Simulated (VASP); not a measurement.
A run of VASP 6.6.1:

The input INCAR:

```
SYSTEM = GaBAs2
PREC = Accurate
ENCUT = 600
EDIFF = 1E-7
ISMEAR = 0
SIGMA = 0.02
LREAL = .False.
LASPH = .True.
NELM = 100
ALGO = Normal
ISIF = 3
LWAVE = .False.
LCHARG = .False.
GGA = PS
IBRION = 2
NSW = 60
EDIFFG = -0.01
KPAR = 8
```

The input KPOINTS:

```
regular mesh
0
Gamma
  4 4 4
  0 0 0
```

File POSCAR:

```
GaBAs2
1.0
    2.6317955300      5.2635910500      2.6317955300
   -2.6317955300     -2.6317955300      5.2635910500
    5.2635910500     -5.2635910500      0.0000000000
Ga B As
4 4 8
Direct
    0.0000000000      0.0000000000      0.5000000000
    0.5000000000      0.2500000000      0.8750000000
    0.0000000000      0.0000000000      0.0000000000
    0.5000000000      0.2500000000      0.3750000000
    0.0000000000      0.5000000000      0.7500000000
    0.0000000000      0.5000000000      0.2500000000
    0.5000000000      0.7500000000      0.6250000000
    0.5000000000      0.7500000000      0.1250000000
    0.1250000000      0.1875000000      0.7812500000
    0.1250000000      0.1875000000      0.2812500000
    0.1250000000      0.6875000000      0.5312500000
    0.6250000000      0.4375000000      0.6562500000
    0.6250000000      0.9375000000      0.9062500000
    0.1250000000      0.6875000000      0.0312500000
    0.6250000000      0.4375000000      0.1562500000
    0.6250000000      0.9375000000      0.4062500000
```

Potentials or basis: VASP PAW PBE potentials, release 64 (Ga_d, B, As).

Command:

```bash
$ cat potpaw_PBE.64/Ga_d/POTCAR potpaw_PBE.64/B/POTCAR potpaw_PBE.64/As/POTCAR > POTCAR
$ mpirun -np 8 vasp_std > vasp.out
```

Hardware: 8 MPI ranks on Intel(R) Xeon(R) 6975P-C (Granite Rapids), with other jobs on the host.

Question: Estimate the wall time of this run.

Answer: Run time: 38 min on 8 MPI ranks on Intel(R) Xeon(R) 6975P-C (Granite Rapids), on a shared host, peak memory 0.88 GiB a rank. Counts: scf iterations 196, k points 36, ion steps 23.
